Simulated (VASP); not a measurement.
Here is the system:

```xyz
2
Lattice="1.3589 -2.3537 0.0000 1.3589 2.3537 0.0000 0.0000 0.0000 4.3536" Properties=species:S:1:pos:R:3 pbc="T T T"
Tc     1.3589     0.7846     1.0884
Tc     1.3589    -0.7846     3.2652
```

These are PBEsol GGA, VASP's PBE PAW potentials (set 64) (plane waves; VASP) values and carry that method's errors. Settings: 480 eV cut-off, 18×18×10 Γ-centred mesh, first-order Methfessel-Paxton smearing of 0.10 eV, potentials Tc_pv.

Each row applies one change to this cell, which was relaxed at other settings and keeps the small stress of the first row; at a fixed cut-off the stress holds a Pulay part, so it need not integrate to ΔE exactly. Stress is in GPa, positive when the cell is compressed.

```
change                             ΔE (meV/atom)    σxx    σyy     σzz  largest shear component, with its sign (GPa)  largest force (eV/Å)
---------------------------------  -------------  -----  -----  ------  --------------------------------------------  --------------------
none                                         0.0   0.91   0.91    0.35                                          0.00                 0.000
uniaxial strain of +0.5 % along z            0.3  -0.09  -0.09   -2.57                                          0.00                 0.000
uniaxial strain of -0.5 % along z            1.0   1.99   1.99    3.32                                          0.00                 0.000
uniaxial strain of +1.0 % along z            1.8  -1.02  -1.02   -5.45                                          0.00                 0.000
uniaxial strain of -1.0 % along z            3.2   3.11   3.11    6.41                                          0.00                 0.000
uniaxial strain of +1.5 % along z            4.5  -1.92  -1.92   -8.22                                          0.00                 0.000
uniaxial strain of -1.5 % along z            6.9   4.22   4.22    9.75                                          0.00                 0.000
uniaxial strain of +2.0 % along z            8.5  -2.84  -2.84  -10.78                                          0.00                 0.000
uniaxial strain of -2.0 % along z           12.1   5.32   5.32   13.35                                          0.00                 0.000
uniaxial strain of +2.5 % along z           13.5  -3.75  -3.75  -13.19                                          0.00                 0.000
uniaxial strain of -2.5 % along z           19.0   6.44   6.44   17.11                                          0.00                 0.000
uniaxial strain of +3.0 % along z           19.5  -4.60  -4.60  -15.58                                          0.00                 0.000
uniaxial strain of -3.0 % along z           27.6   7.64   7.64   20.91                                          0.00                 0.000
```

Failed runs are left out, and for metals the shear rows, which the mesh's noise covers.

The compound is Tc in the hcp structure.
